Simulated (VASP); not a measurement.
A 63-atom supercell of Si (diamond) holds Sb on the Si site with a neighbouring Si vacancy in charge state +1. It is relaxed twice, with the total moment held at 0 and at 2 μB. Calculation: PBE GGA, VASP's PBE PAW potentials (set 64) (plane waves; VASP). Run with PREC = Normal, LREAL = Auto, ISYM = 0, NELECT = 252.0, EDIFF = 1E-5, 400 eV cut-off, 1×1×1 Γ-centred mesh, Gaussian smearing of 0.050 eV, potentials Si Sb.

The cell is charged, with a uniform compensating background. The supercell is sampled at Γ alone, which is coarse: total energies, pressure and levels can be off, energies of defects by several tenths of an eV.

Problem. Which spin state lies lower, and by how much?

Solution. The state with 0 μB lies lower, by 0.20 eV.

The cell is a supercell with a defect, built from Si (diamond).
